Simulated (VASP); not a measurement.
Level of theory: LDA (Ceperley-Alder, Perdew-Zunger), VASP's LDA PAW potentials (set 64) (plane waves; VASP).

The input files of a VASP run:

File POSCAR:
```
CsSnI3
1
    6.0429305845    -0.0000000000    -0.0000000000
    0.0000000000     6.0429305845    -0.0000000000
    0.0000000000     0.0000000000     6.0429305845
Cs Sn I
1 1 3
Direct
  0.0000000000   0.0000000000   0.0000000000
  0.5000000000   0.5000000000   0.5000000000
  0.5000000000   0.0000000000   0.5000000000
  0.0000000000   0.5000000000   0.5000000000
  0.5000000000   0.5000000000   0.0000000000
```

KPOINTS:
```
K-points
0
Gamma
5 5 5
0 0 0
```

### INCAR
```
# general
SYSTEM =CsSnI3
PREC   =Accurate
ENCUT  =400   # plane-wave cut-off (eV)
LREAL  =.FALSE.   # projection in real space or not
LASPH  =.TRUE.

# electronic loop
EDIFF  =1E-6
NELM   =100   # most electronic steps
ALGO   =Normal
LMAXMIX=4   # l cut-off of mixed one-centre charges

# smearing
ISMEAR =1   # Methfessel-Paxton
SIGMA  =0.1   # width (eV)

# ions
IBRION =2   # conjugate gradients
NSW    =60   # most ionic steps
ISIF   =3   # ions, shape and volume
EDIFFG =-0.02   # ionic stop

# output
LWAVE  =.FALSE.
LCHARG =.FALSE.
```

POTCAR, in this order: Cs_sv Sn_d I (LDA.64 set). Program: vasp_std.

Output of the run:

File OUTCAR:
```
 ion  position               nearest neighbor table
   1  0.000  0.000  0.000-
   2  0.500  0.500  0.500-   3 3.02   4 3.02   5 3.02   5 3.02   3 3.02   4 3.02
   3  0.500  0.000  0.500-   2 3.02   2 3.02
   4  0.000  0.500  0.500-   2 3.02   2 3.02
   5  0.500  0.500  0.000-   2 3.02   2 3.02
  LATTYP: Found a simple cubic cell.
 ALAT       =     6.0429305845
 Subroutine PRICEL returns:
 Original cell was already a primitive cell.
 Subroutine GETGRP returns: Found 48 space group operations
The static configuration has the point symmetry O_h .
The dynamic configuration has the point symmetry O_h .
 Subroutine INISYM returns: Found 48 space group operations
 Subroutine IBZKPT returns following result:
 Found     10 irreducible k-points:

 Following reciprocal coordinates:
            Coordinates               Weight
  0.000000  0.000000  0.000000      1.000000
  0.200000  0.000000  0.000000      6.000000
  0.400000  0.000000  0.000000      6.000000
  0.200000  0.200000  0.000000     12.000000
  0.400000  0.200000  0.000000     24.000000
  0.400000  0.400000  0.000000     12.000000
  0.200000  0.200000  0.200000      8.000000
  0.400000  0.200000  0.200000     24.000000
  0.400000  0.400000  0.200000     24.000000
  0.400000  0.400000  0.400000      8.000000
   k-points           NKPTS =     10   k-points in BZ     NKDIM =     10   number of bands    NBANDS=     26
   number of dos      NEDOS =    301   number of ions     NIONS =      5
   total plane-waves  NPLWV =  64000
   dimension x,y,z NGX =    40 NGY =   40 NGZ =   40
   dimension x,y,z NGXF=    80 NGYF=   80 NGZF=   80
   ions per type =               1   1   3
   PREC   = accura    normal or accurate (medium, high low for compatibility)
   ISTART =      0    job   : 0-new  1-cont  2-samecut
   ICHARG =      2    charge: 1-file 2-atom 10-const
   ISPIN  =      1    spin polarized calculation?
   LNONCOLLINEAR =      F non collinear calculations
...
```

**OSZICAR**
```
       N       E                     dE             d eps       ncg     rms          rms(c)
DAV:   1     0.326895129817E+03    0.32690E+03   -0.16308E+04   520   0.131E+03
DAV:   2     0.268996751342E+02   -0.30000E+03   -0.29456E+03   590   0.288E+02
DAV:   3    -0.146732091572E+02   -0.41573E+02   -0.41055E+02   654   0.120E+02
DAV:   4    -0.162906307086E+02   -0.16174E+01   -0.16152E+01   616   0.274E+01
DAV:   5    -0.163417398328E+02   -0.51109E-01   -0.51099E-01   816   0.477E+00    0.525E+00
DAV:   6    -0.161763345753E+02    0.16541E+00   -0.30967E-01   700   0.322E+00    0.345E+00
DAV:   7    -0.161524430204E+02    0.23892E-01   -0.22782E-01   724   0.213E+00    0.721E-01
DAV:   8    -0.161491922160E+02    0.32508E-02   -0.37583E-02   612   0.129E+00    0.242E-01
DAV:   9    -0.161490980746E+02    0.94141E-04   -0.19122E-03   732   0.325E-01    0.602E-02
DAV:  10    -0.161491005233E+02   -0.24487E-05   -0.16709E-04   668   0.630E-02    0.326E-02
DAV:  11    -0.161490921566E+02    0.83667E-05   -0.10364E-04   718   0.717E-02    0.254E-02
DAV:  12    -0.161490894610E+02    0.26957E-05   -0.17066E-05   632   0.201E-02    0.153E-02
DAV:  13    -0.161490893764E+02    0.84561E-07   -0.87292E-07   458   0.604E-03
   1 F= -.16149089E+02 E0= -.16149213E+02  d E =-.161491E+02
       N       E                     dE             d eps       ncg     rms          rms(c)
DAV:   1    -0.161770602770E+02   -0.27971E-01   -0.56206E-01   658   0.678E+00    0.896E-01
DAV:   2    -0.161561318492E+02    0.20928E-01   -0.38226E-02   632   0.182E+00    0.371E-01
DAV:   3    -0.161510658489E+02    0.50660E-02   -0.14995E-02   684   0.991E-01    0.142E-01
DAV:   4    -0.161508619677E+02    0.20388E-03   -0.41090E-04   608   0.137E-01    0.118E-01
DAV:   5    -0.161507662556E+02    0.95712E-04   -0.15923E-04   788   0.103E-01    0.277E-02
DAV:   6    -0.161507627575E+02    0.34981E-05   -0.23933E-05   644   0.476E-02    0.422E-03
DAV:   7    -0.161507626275E+02    0.12997E-06   -0.10621E-06   390   0.594E-03
   2 F= -.16150763E+02 E0= -.16150886E+02  d E =-.167325E-02
```

File OUTCAR:
```
------------------------ aborting loop because EDIFF is reached ----------------------------------------
  FORCE on cell =-STRESS in cart. coord.  units (eV):
  Direction    XX          YY          ZZ          XY          YZ          ZX
  --------------------------------------------------------------------------------------
  Total       -0.0421546     -0.0421546     -0.0421546     -0.0000000      0.0000000     -0.0000000
  in kB       -0.3089186     -0.3089186     -0.3089186     -0.0000000      0.0000000     -0.0000000
  external PRESSURE =      -0.3089186 kB  Pullay stress =       0.0000000 kB
  volume of cell :      218.63
      direct lattice vectors                 reciprocal lattice vectors
     6.024259709  0.000000000  0.000000000     0.165995500 -0.000000000  0.000000000
     0.000000000  6.024259709  0.000000000    -0.000000000  0.165995500  0.000000000
    -0.000000000 -0.000000000  6.024259709    -0.000000000 -0.000000000  0.165995500
 POSITION                                       TOTAL-FORCE (eV/Angst)
 -----------------------------------------------------------------------------------
      0.00000      0.00000      0.00000        -0.000000     -0.000000      0.000000
      3.01213      3.01213      3.01213         0.000000      0.000000      0.000000
      3.01213      0.00000      3.01213        -0.000000     -0.000000      0.000000
      0.00000      3.01213      3.01213        -0.000000     -0.000000      0.000000
      3.01213      3.01213      0.00000        -0.000000     -0.000000      0.000000
 -----------------------------------------------------------------------------------
    total drift:                               -0.000000      0.000000     -0.000000
  FREE ENERGIE OF THE ION-ELECTRON SYSTEM (eV)
  ---------------------------------------------------
  free  energy   TOTEN  =       -16.1507626275 eV

  energy  without entropy=      -16.1511337262  energy(sigma->0) =      -16.15088633

 reached required accuracy - stopping structural energy minimisation
```
(Selected blocks of OUTCAR.)

File CONTCAR:
```
CsSnI3
   1.00000000000000
     6.0242597090162464    0.0000000000000000    0.0000000000000000
     0.0000000000000000    6.0242597090162464    0.0000000000000000
    -0.0000000000000000   -0.0000000000000000    6.0242597090162464
  Cs              Sn              I
     1     1     3
Direct
     0.0000000000000000    0.0000000000000000    0.0000000000000000
     0.5000000000000000    0.5000000000000000    0.5000000000000000
     0.5000000000000000    0.0000000000000000    0.5000000000000000
     0.0000000000000000    0.5000000000000000    0.5000000000000000
     0.5000000000000000    0.5000000000000000    0.0000000000000000
```

### OUTCAR
```
 val. band max:        2.6275505165   @ k =   0.4000   0.4000   0.4000

 cond. band min:       4.2851320167   @ k =   0.4000   0.4000   0.4000


 Fermi energy:         2.7117383774

 k-point     1 :       0.0000    0.0000    0.0000
  band No.  band energies     occupation
      1     -18.7890      2.00000
      2     -18.4926      2.00000
      3     -18.4926      2.00000
      4     -18.4527      2.00000
      5     -18.4527      2.00000
      6     -18.4527      2.00000
      7     -10.2948      2.00000
      8      -9.3653      2.00000
      9      -9.3653      2.00000
     10      -5.6060      2.00000
     11      -5.6060      2.00000
     12      -5.6060      2.00000
     13      -2.7558      2.00000
     14      -1.7394      2.00000
     15      -1.7394      2.00000
     16      -1.7394      2.00000
     17       0.9093      2.00000
     18       0.9093      2.00000
     19       0.9093      2.00000
     20       1.1261      2.00000
     21       1.1261      2.00000
     22       1.1261      2.00000
     23       5.2939      0.00000
     24       6.1082      0.00000
     25       6.1082      0.00000
     26       6.5170      0.00000

 k-point     2 :       0.2000    0.0000    0.0000
  band No.  band energies     occupation
      1     -18.7887      2.00000
      2     -18.4926      2.00000
      3     -18.4916      2.00000
      4     -18.4528      2.00000
      5     -18.4528      2.00000
      6     -18.4527      2.00000
      7     -10.2331      2.00000
      8      -9.4493      2.00000
      9      -9.3636      2.00000
     10      -5.6014      2.00000
     11      -5.6014      2.00000
     12      -5.5931      2.00000
     13      -3.3472      2.00000
     14      -1.7003      2.00000
     15      -1.7003      2.00000
     16      -0.8195      2.00000
     17       0.8219      2.00000
     18       0.8219      2.00000
     19       0.8261      2.00000
     20       1.0511      2.00000
     21       1.0511      2.00000
     22       1.0947      2.00000
...
```

Unless said otherwise, spin-orbit coupling is left out, though it shifts the bands of the heavy elements here.

The compound is CsSnI3 in the cubic perovskite structure, the ideal cubic form; the compound distorts at low or room temperature. This run relaxes it. Symmetry was kept, so distortions that lower it aren't found. The start is the result of an earlier pass. The band edges printed are only those on the k-mesh: in cubic CsSnI3 both lie at R (1/2, 1/2, 1/2), which a Γ-centred 5 5 5 mesh misses, so the gap between them is much too wide.
